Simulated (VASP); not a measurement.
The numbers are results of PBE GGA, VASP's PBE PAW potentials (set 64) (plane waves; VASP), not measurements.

VASP input:

INCAR:
```
SYSTEM  =  SiRu
PREC  =  Accurate; ENCUT  =  300; LREAL  =  .FALSE.
LASPH  =  .TRUE.
EDIFF  =  1E-6; NELM  =  100; ALGO  =  Normal
LMAXMIX  =  4
ISMEAR  =  0; SIGMA  =  0.02
GGA  =  PE
ISIF  =  2
LWAVE  =  .FALSE.; LCHARG  =  .FALSE.
```

KPOINTS:
```
Automatic mesh
0
Gamma
3 3 3
0 0 0
```

File POSCAR:
```
SiRu
1
    4.7086000000     0.0000000000     0.0000000000
    0.0000000000     4.7086000000     0.0000000000
    0.0000000000     0.0000000000     4.7086000000
Si Ru
4 4
Direct
  0.1624200000   0.3375800000   0.6624200000
  0.3375800000   0.6624200000   0.1624200000
  0.6624200000   0.1624200000   0.3375800000
  0.8375800000   0.8375800000   0.8375800000
  0.8705900000   0.6294100000   0.3705900000
  0.6294100000   0.3705900000   0.8705900000
  0.3705900000   0.8705900000   0.6294100000
  0.1294100000   0.1294100000   0.1294100000
```

POTCAR, in this order: Si Ru_pv (PBE.64 set). Program: vasp_std.

Output of the run:

**OUTCAR**
```
 ion  position               nearest neighbor table
   1  0.162  0.338  0.662-   5 2.38   6 2.41   7 2.41   8 2.41   7 2.70   8 2.70   6 2.70   2 2.93
                             2 2.93   3 2.93   4 2.93   3 2.93   4 2.93
   2  0.338  0.662  0.162-   6 2.38   5 2.41   7 2.41   8 2.41   5 2.70   7 2.70   8 2.70   1 2.93
                             1 2.93   3 2.93   3 2.93   4 2.93   4 2.93
   3  0.662  0.162  0.338-   7 2.38   6 2.41   5 2.41   8 2.41   6 2.70   5 2.70   8 2.70   1 2.93
                             4 2.93   2 2.93   2 2.93   1 2.93   4 2.93
   4  0.838  0.838  0.838-   8 2.38   6 2.41   7 2.41   5 2.41   6 2.70   5 2.70   7 2.70   2 2.93
                             3 2.93   1 2.93   3 2.93   1 2.93   2 2.93
   5  0.871  0.629  0.371-   1 2.38   2 2.41   3 2.41   4 2.41   3 2.70   4 2.70   2 2.70   8 2.88
                             6 2.88   6 2.88   8 2.88   7 2.88   7 2.88
   6  0.629  0.371  0.871-   2 2.38   1 2.41   3 2.41   4 2.41   1 2.70   3 2.70   4 2.70   8 2.88
                             5 2.88   5 2.88   7 2.88   7 2.88   8 2.88
   7  0.371  0.871  0.629-   3 2.38   2 2.41   1 2.41   4 2.41   2 2.70   1 2.70   4 2.70   8 2.88
                             8 2.88   5 2.88   6 2.88   6 2.88   5 2.88
   8  0.129  0.129  0.129-   4 2.38   2 2.41   3 2.41   1 2.41   2 2.70   1 2.70   3 2.70   5 2.88
                             6 2.88   7 2.88   7 2.88   5 2.88   6 2.88
  LATTYP: Found a simple cubic cell.
 ALAT       =     4.7086000000
 Subroutine PRICEL returns:
 Original cell was already a primitive cell.
 Subroutine GETGRP returns: Found 12 space group operations
The static configuration has the point symmetry C_3 .
 The point group associated with its full space group is T   .
The dynamic configuration has the point symmetry C_3 .
 Subroutine INISYM returns: Found 12 space group operations
 Subroutine IBZKPT returns following result:
 Found      4 irreducible k-points:

 Following reciprocal coordinates:
            Coordinates               Weight
  0.000000  0.000000  0.000000      1.000000
  0.333333  0.000000  0.000000      6.000000
  0.333333  0.333333  0.000000     12.000000
  0.333333  0.333333  0.333333      8.000000
   k-points           NKPTS =      4   k-points in BZ     NKDIM =      4   number of bands    NBANDS=     43
   number of dos      NEDOS =    301   number of ions     NIONS =      8
   total plane-waves  NPLWV =  21952
   dimension x,y,z NGX =    28 NGY =   28 NGZ =   28
   dimension x,y,z NGXF=    56 NGYF=   56 NGZF=   56
   ions per type =               4   4
   PREC   = accura    normal or accurate (medium, high low for compatibility)
   ISTART =      0    job   : 0-new  1-cont  2-samecut
   ICHARG =      2    charge: 1-file 2-atom 10-const
   ISPIN  =      1    spin polarized calculation?
   LNONCOLLINEAR =      F non collinear calculations
   LSORBIT =      F    spin-orbit coupling
   INIWAV =      1    electr: 0-lowe 1-rand  2-diag
   ENCUT  =  300.0 eV  22.05 Ry    4.70 a.u.   6.65  6.65  6.65*2*pi/ulx,y,z
   NELM   =    100;   NELMIN=  2; NELMDL= -5     # of ELM steps
   EDIFF  = 0.1E-05   stopping-criterion for ELM
   LREAL  =      F    real-space projection
   NLSPLINE    = F    spline interpolate recip. space projectors
   LMAXMIX     =    4 max onsite mixed and CHGCAR
   VOSKOWN=      0    Vosko Wilk Nusair interpolation
   EDIFFG = 0.1E-04   stopping-criterion for IOM
   NSW    =      0    number of steps for IOM
   NBLOCK =      1;   KBLOCK =      1    inner block; outer block
   IBRION =     -1    ionic relax: 0-MD 1-quasi-New 2-CG
   NFREE  =      0    steps in history (QN), initial steepest desc. (CG)
   ISIF   =      2    stress and relaxation
   ISYM   =      2    0-nonsym 1-usesym 2-fastsym
   TEIN   =    0.0    initial temperature
   TEBEG  =    0.0;   TEEND  =   0.0 temperature during run
   SMASS  =  -3.00    Nose mass-parameter (am)
   PSTRESS=    0.0 pullay stress
   NELECT =      72.0000    total number of electrons
   EFERMI =   0.00;   METHOD = LEGACY
   ISMEAR =     0;   SIGMA  =   0.02  broadening in eV -4-tet -1-fermi 0-gaus
   IALGO  =     38    algorithm
   LDIAG  =      T    sub-space diagonalisation (order eigenvalues)
   IMIX   =      4    mixing-type and parameters
     AMIX     =   0.40;   BMIX     =  1.00
     AMIX_MAG =   1.60;   BMIX_MAG =  1.00
     AMIN     =   0.10
...
```

File OSZICAR:
```
       N       E                     dE             d eps       ncg     rms          rms(c)
DAV:   1     0.518073980852E+03    0.51807E+03   -0.30712E+04   408   0.112E+03
DAV:   2    -0.384028360454E+02   -0.55648E+03   -0.54284E+03   380   0.381E+02
DAV:   3    -0.661759945958E+02   -0.27773E+02   -0.27028E+02   424   0.781E+01
DAV:   4    -0.666990712982E+02   -0.52308E+00   -0.52189E+00   400   0.962E+00
DAV:   5    -0.667089725109E+02   -0.99012E-02   -0.98978E-02   440   0.137E+00    0.323E+01
DAV:   6    -0.641906351249E+02    0.25183E+01   -0.21183E+01   386   0.259E+01    0.756E+00
DAV:   7    -0.637757173034E+02    0.41492E+00   -0.28165E+00   389   0.927E+00    0.742E+00
DAV:   8    -0.636743427010E+02    0.10137E+00   -0.37349E-01   370   0.332E+00    0.763E-01
DAV:   9    -0.636726016331E+02    0.17411E-02   -0.17455E-02   421   0.631E-01    0.476E-01
DAV:  10    -0.636720670164E+02    0.53462E-03   -0.24165E-03   381   0.310E-01    0.119E-01
DAV:  11    -0.636720463490E+02    0.20667E-04   -0.23701E-04   397   0.821E-02    0.514E-02
DAV:  12    -0.636720458209E+02    0.52805E-06   -0.14008E-05   373   0.205E-02    0.113E-02
DAV:  13    -0.636720426582E+02    0.31628E-05   -0.25032E-06   256   0.939E-03    0.362E-03
DAV:  14    -0.636720422978E+02    0.36037E-06   -0.29181E-07   190   0.286E-03
   1 F= -.63672042E+02 E0= -.63672042E+02  d E =-.617912E-41
```

### OUTCAR
```
------------------------ aborting loop because EDIFF is reached ----------------------------------------
  FORCE on cell =-STRESS in cart. coord.  units (eV):
  Direction    XX          YY          ZZ          XY          YZ          ZX
  --------------------------------------------------------------------------------------
  Total        2.4280695      2.4280695      2.4280695      0.0000000     -0.0000000      0.0000000
  in kB       37.2645858     37.2645858     37.2645858      0.0000000     -0.0000000      0.0000000
  external PRESSURE =      37.2645858 kB  Pullay stress =       0.0000000 kB
  volume of cell :      104.39
      direct lattice vectors                 reciprocal lattice vectors
     4.708600000  0.000000000  0.000000000     0.212377352  0.000000000  0.000000000
     0.000000000  4.708600000  0.000000000     0.000000000  0.212377352  0.000000000
     0.000000000  0.000000000  4.708600000     0.000000000  0.000000000  0.212377352
 POSITION                                       TOTAL-FORCE (eV/Angst)
 -----------------------------------------------------------------------------------
      0.76477      1.58953      3.11907        -0.052574      0.052574     -0.052574
      1.58953      3.11907      0.76477         0.052574     -0.052574     -0.052574
      3.11907      0.76477      1.58953        -0.052574     -0.052574      0.052574
      3.94383      3.94383      3.94383         0.052574      0.052574      0.052574
      4.09926      2.96364      1.74496        -0.080944      0.080944     -0.080944
      2.96364      1.74496      4.09926         0.080944     -0.080944     -0.080944
      1.74496      4.09926      2.96364        -0.080944     -0.080944      0.080944
      0.60934      0.60934      0.60934         0.080944      0.080944      0.080944
 -----------------------------------------------------------------------------------
    total drift:                                0.000001      0.000001     -0.000000
  FREE ENERGIE OF THE ION-ELECTRON SYSTEM (eV)
  ---------------------------------------------------
  free  energy   TOTEN  =       -63.6720422978 eV

  energy  without entropy=      -63.6720422978  energy(sigma->0) =      -63.67204230
```
(Selected blocks of OUTCAR.)

**OUTCAR**
```
 val. band max:       12.2095548519   @ k =   0.3333   0.0000   0.0000

 cond. band min:      12.6525194319   @ k =   0.3333   0.0000   0.0000


 Fermi energy:        12.3981273129

 k-point     1 :       0.0000    0.0000    0.0000
  band No.  band energies     occupation
      1     -30.6588      2.00000
      2     -30.6588      2.00000
      3     -30.6588      2.00000
      4     -30.4801      2.00000
      5     -30.4735      2.00000
      6     -30.4735      2.00000
      7     -30.4735      2.00000
      8     -30.3156      2.00000
      9     -30.3156      2.00000
     10     -30.2532      2.00000
     11     -30.2532      2.00000
     12     -30.2532      2.00000
     13      -0.2270      2.00000
     14       3.9149      2.00000
     15       3.9149      2.00000
     16       3.9149      2.00000
     17       6.8632      2.00000
     18       6.8632      2.00000
     19       6.8632      2.00000
     20       7.6852      2.00000
     21       7.7675      2.00000
     22       7.7675      2.00000
     23       7.7675      2.00000
     24       8.5863      2.00000
     25       8.5863      2.00000
     26       8.5863      2.00000
     27       8.5922      2.00000
     28       8.5922      2.00000
     29       9.8802      2.00000
     30       9.8802      2.00000
     31       9.8802      2.00000
     32      11.7921      2.00000
     33      11.7921      2.00000
     34      11.7921      2.00000
     35      11.9757      2.00000
     36      11.9757      2.00000
     37      13.3206      0.00000
     38      13.3206      0.00000
     39      13.3206      0.00000
     40      15.4419      0.00000
     41      15.4419      0.00000
     42      15.4419      0.00000
     43      16.7681      0.00000

 k-point     2 :       0.3333    0.0000    0.0000
  band No.  band energies     occupation
      1     -30.6885      2.00000
      2     -30.6742      2.00000
      3     -30.5903      2.00000
      4     -30.5215      2.00000
      5     -30.5171      2.00000
...
```

At this cut-off the stress carries a Pulay error, which pulls relaxed volumes low.

The structure comes from a computed database's SiRu entry; how it stands against other phases isn't given here. The cell was not relaxed at this level. The k-mesh is coarse (spacing up to 0.44 per Å, 2π included), so the numbers may not be converged in it. The run is one of a series of settings (KPOINTS 3×3×3 Γ-centred mesh against the base run), some of them coarse on purpose.
